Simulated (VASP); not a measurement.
**CdTe (relaxed from the rock salt structure, space group Fm-3m): computed properties**

All values below come from PBE GGA, VASP's PBE PAW potentials (set 64) (plane waves; VASP).

For CdTe, the space group is Fm-3m (225). The cell is a = 6.1154 Å, b = 6.1154 Å, c = 6.1154 Å, α = 90.00°, β = 90.00°, γ = 90.00°. The volume per atom is 28.59 Å³/atom, the band gap (over mesh and band path) comes out as none (metal, semimetal or under 0.01 eV) and the density is 6.97 g/cm³.

```
CdTe
1.0
    0.00000     3.05769     3.05769
    3.05769     0.00000     3.05769
    3.05769     3.05769     0.00000
Cd Te
1 1
Direct
  0.00000   0.00000   0.00000
  0.50000   0.50000   0.50000
```

Unless said otherwise, spin-orbit coupling is left out, though it shifts the bands of the heavy elements here.

The structure was generated: CdTe was put into the rock salt type (Fm-3m), which need not be its known phase. It was relaxed first. Symmetry was kept, so distortions that lower it aren't found.
